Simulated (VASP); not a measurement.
The input files of a VASP run:

INCAR:
```
SYSTEM = Yb
PREC = Accurate
ENCUT = 400
EDIFF = 1E-6
NELM = 60
ALGO = VeryFast
LREAL = .FALSE.
LASPH = .TRUE.
ISMEAR = 1
SIGMA = 0.1
GGA = PE
LMAXMIX = 6
LWAVE = .FALSE.
LCHARG = .FALSE.
ISIF = 2
NELMDL = -1
```

**KPOINTS**
```
Automatic mesh
0
Gamma
9 9 9
0 0 0
```

POSCAR:
```
Yb
1
    0.0000000000     2.7948000000     2.7948000000
    2.7948000000     0.0000000000     2.7948000000
    2.7948000000     2.7948000000     0.0000000000
Yb
1
Direct
  0.0000000000   0.0000000000   0.0000000000
```

POTCAR, in this order: Yb_2 (PBE.64 set). Program: vasp_std.

Output

standard output:
```
...
RMM:  21     0.240593208846E+03   -0.18989E-01   -0.21225E-01  1084   0.807E+00    0.912E+00
RMM:  22     0.240571776878E+03   -0.21432E-01   -0.26642E-01  1083   0.786E+00    0.809E+00
RMM:  23     0.240553157674E+03   -0.18619E-01   -0.20569E-01  1095   0.764E+00    0.754E+00
RMM:  24     0.240538993390E+03   -0.14164E-01   -0.14140E-01  1106   0.742E+00    0.698E+00
RMM:  25     0.240528238797E+03   -0.10755E-01   -0.10885E-01  1101   0.727E+00    0.552E+00
RMM:  26     0.240516666626E+03   -0.11572E-01   -0.13124E-01  1107   0.706E+00    0.472E+00
RMM:  27     0.240509882033E+03   -0.67846E-02   -0.73568E-02  1113   0.688E+00    0.441E+00
RMM:  28     0.240504851356E+03   -0.50307E-02   -0.42222E-02  1105   0.670E+00    0.416E+00
RMM:  29     0.240509478577E+03    0.46272E-02    0.50600E-02  1117   0.652E+00    0.477E+00
RMM:  30     0.240517405092E+03    0.79265E-02    0.85497E-02  1119   0.634E+00    0.533E+00
RMM:  31     0.240534613289E+03    0.17208E-01    0.18575E-01  1102   0.619E+00    0.581E+00
RMM:  32     0.240559979970E+03    0.25367E-01    0.24865E-01  1101   0.604E+00    0.621E+00
RMM:  33     0.240596609227E+03    0.36629E-01    0.40068E-01  1077   0.593E+00    0.666E+00
RMM:  34     0.240642156215E+03    0.45547E-01    0.44507E-01  1081   0.578E+00    0.707E+00
RMM:  35     0.240682848690E+03    0.40692E-01    0.41494E-01  1086   0.566E+00    0.755E+00
RMM:  36     0.240714271818E+03    0.31423E-01    0.32079E-01  1099   0.552E+00    0.783E+00
RMM:  37     0.240727946064E+03    0.13674E-01    0.18204E-01  1080   0.540E+00    0.787E+00
RMM:  38     0.240733678808E+03    0.57327E-02    0.74540E-02  1081   0.526E+00    0.806E+00
RMM:  39     0.240739857971E+03    0.61792E-02    0.37153E-02  1078   0.516E+00    0.821E+00
RMM:  40     0.240744552776E+03    0.46948E-02    0.47309E-02  1107   0.505E+00    0.852E+00
RMM:  41     0.240749188237E+03    0.46355E-02    0.47471E-02  1054   0.495E+00    0.878E+00
RMM:  42     0.240754264921E+03    0.50767E-02    0.48628E-02  1041   0.486E+00    0.905E+00
RMM:  43     0.240759206707E+03    0.49418E-02    0.50990E-02  1025   0.477E+00    0.933E+00
RMM:  44     0.240764228747E+03    0.50220E-02    0.47992E-02  1060   0.469E+00    0.960E+00
RMM:  45     0.240769389801E+03    0.51611E-02    0.51936E-02  1024   0.461E+00    0.988E+00
RMM:  46     0.240774323313E+03    0.49335E-02    0.48614E-02  1036   0.453E+00    0.102E+01
RMM:  47     0.240761428708E+03   -0.12895E-01    0.65020E-02  1077   0.458E+00    0.106E+01
RMM:  48     0.240765750006E+03    0.43213E-02    0.89189E-02  1082   0.444E+00    0.109E+01
RMM:  49     0.240771686853E+03    0.59368E-02    0.61101E-02  1105   0.434E+00    0.113E+01
RMM:  50     0.240779972384E+03    0.82855E-02    0.64775E-02  1077   0.425E+00    0.115E+01
RMM:  51     0.240784400347E+03    0.44280E-02    0.50682E-02  1067   0.418E+00    0.118E+01
RMM:  52     0.240796316026E+03    0.11916E-01    0.53914E-02  1081   0.418E+00    0.115E+01
RMM:  53     0.240805433223E+03    0.91172E-02    0.30125E-02  1096   0.409E+00    0.117E+01
RMM:  54     0.240809159805E+03    0.37266E-02    0.47492E-02  1105   0.400E+00    0.121E+01
RMM:  55     0.240814097821E+03    0.49380E-02    0.47768E-02  1094   0.394E+00    0.124E+01
RMM:  56     0.240819368836E+03    0.52710E-02    0.50293E-02  1044   0.388E+00    0.128E+01
RMM:  57     0.240830730596E+03    0.11362E-01    0.43369E-02  1069   0.387E+00    0.131E+01
RMM:  58     0.240847085269E+03    0.16355E-01    0.25811E-02  1105   0.385E+00    0.130E+01
RMM:  59     0.240860995287E+03    0.13910E-01    0.20907E-02  1105   0.378E+00    0.131E+01
RMM:  60     0.240858706578E+03   -0.22887E-02    0.45120E-02  1069   0.370E+00

 -----------------------------------------------------------------------------
|                                                                             |
|           W    W    AA    RRRRR   N    N  II  N    N   GGGG   !!!           |
|           W    W   A  A   R    R  NN   N  II  NN   N  G    G  !!!           |
|           W    W  A    A  R    R  N N  N  II  N N  N  G       !!!           |
|           W WW W  AAAAAA  RRRRR   N  N N  II  N  N N  G  GGG   !            |
|           WW  WW  A    A  R   R   N   NN  II  N   NN  G    G                |
|           W    W  A    A  R    R  N    N  II  N    N   GGGG   !!!           |
|                                                                             |
|     The electronic self-consistency was not achieved in the given           |
|     number of steps (NELM). The forces and other quantities evaluated       |
|     might not be reliable so examine the results carefully. If you find     |
|     spurious results, we suggest increasing NELM, if you were close to      |
|     convergence or switching to a different ALGO or adjusting the           |
|     density mixing parameters otherwise.                                    |
|                                                                             |
 -----------------------------------------------------------------------------

   1 F= 0.24085871E+03 E0= 0.24085904E+03  d E =-.997297E-03
```

File OUTCAR:
```
------------------------ aborting loop EDIFF was not reached (unconverged)  ----------------------------
  FORCE on cell =-STRESS in cart. coord.  units (eV):
  Direction    XX          YY          ZZ          XY          YZ          ZX
  --------------------------------------------------------------------------------------
  Total        9.4473505      9.4473505      9.4473505     -0.0000000     -0.0000000      0.0000000
  in kB      346.6876818    346.6876818    346.6876818     -0.0000000     -0.0000000      0.0000000
  external PRESSURE =     346.6876818 kB  Pullay stress =       0.0000000 kB
  volume of cell :       43.66
      direct lattice vectors                 reciprocal lattice vectors
     0.000000000  2.794800000  2.794800000    -0.178903678  0.178903678  0.178903678
     2.794800000  0.000000000  2.794800000     0.178903678 -0.178903678  0.178903678
     2.794800000  2.794800000  0.000000000     0.178903678  0.178903678 -0.178903678
 POSITION                                       TOTAL-FORCE (eV/Angst)
 -----------------------------------------------------------------------------------
      0.00000      0.00000      0.00000         0.000000      0.000000      0.000000
 -----------------------------------------------------------------------------------
    total drift:                                0.000000     -0.000000     -0.000000
  FREE ENERGIE OF THE ION-ELECTRON SYSTEM (eV)
  ---------------------------------------------------
  free  energy   TOTEN  =       240.8587065785 eV

  energy  without entropy=      240.8597038751  energy(sigma->0) =      240.85903901
```
(Selected blocks of OUTCAR.)

Question: Read input and log: which fault does this run have?
(A) ALGO = VeryFast starts from random orbitals with almost no delay (NELMDL = -1)
(B) Methfessel-Paxton smearing was used on a material with a gap
(C) NSW is too small for the relaxation to finish
(D) ISPIN is misspelt, so the run is not spin-polarised

Answer: A, ALGO = VeryFast starts from random orbitals with almost no delay (NELMDL = -1). The run did not converge; its last values are not results. Against the sound run, the energy per atom (σ→0) goes up by 242.308 eV/atom; the pressure goes up by 35.87 GPa.

To mend it, set ALGO = Normal, remove NELMDL.

The mended run (PBE GGA, plane waves, VASP's PBE PAW potentials (set 64)) converges, and its OSZICAR ends with
```
   1 F= -.14490871E+01 E0= -.14494314E+01  d E =0.103290E-02
```

The compound is Yb in the fcc structure. The cell was not relaxed at this level. The 4f electrons are frozen in the core of the lanthanide potential, so the filled 4f levels of divalent Yb are missing from the bands.
